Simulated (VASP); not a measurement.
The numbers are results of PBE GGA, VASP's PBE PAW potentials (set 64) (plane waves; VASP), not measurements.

The input files of a VASP run:

**POSCAR**
```
CrCuO2
1
    1.5036550209     0.8681359816     5.7335230874
   -1.5036550209     0.8681359816     5.7335230874
    0.0000000000    -1.7362719632     5.7335230874
Cu Cr O
1 1 2
Direct
  0.0000000000   0.0000000000   0.0000000000
  0.5000000000   0.5000000000   0.5000000000
  0.1082715629   0.1082715629   0.1082715629
  0.8917284371   0.8917284371   0.8917284371
```

KPOINTS:
```
kpoints
0
gamma
8 8 8
```

INCAR:
```
SYSTEM = CrCuO2
PREC = Accurate; ENCUT = 500; LREAL = .FALSE.
LASPH = .TRUE.
EDIFF = 1E-6; NELM = 100; ALGO = Normal
LMAXMIX = 4
ISMEAR = 0; SIGMA = 0.05
GGA = PE
MAGMOM = 0.0 3.0 2*0.0
ISPIN = 2
IBRION = 2; NSW = 60; ISIF = 3
EDIFFG = -0.02
LWAVE = .FALSE.; LCHARG = .FALSE.; LORBIT = 10
```

POTCAR, in this order: Cu Cr_pv O (PBE.64 set). Program: vasp_std.

Task: What will the output report for the number of irreducible k-points (NKPTS), largest plane-wave count, number of space-group operations, FFT grid (NGX, NGY, NGZ)?

Result: 
- number of irreducible k-points (NKPTS): 65
- largest plane-wave count: 1167
- number of space-group operations: 12
- FFT grid (NGX, NGY, NGZ): 48 × 48 × 48

The structure was generated: CrCuO2 was put into the delafossite type (R-3m), which need not be its known phase. This run relaxes it. Symmetry was kept, so distortions that lower it aren't found. The start is the result of an earlier pass.
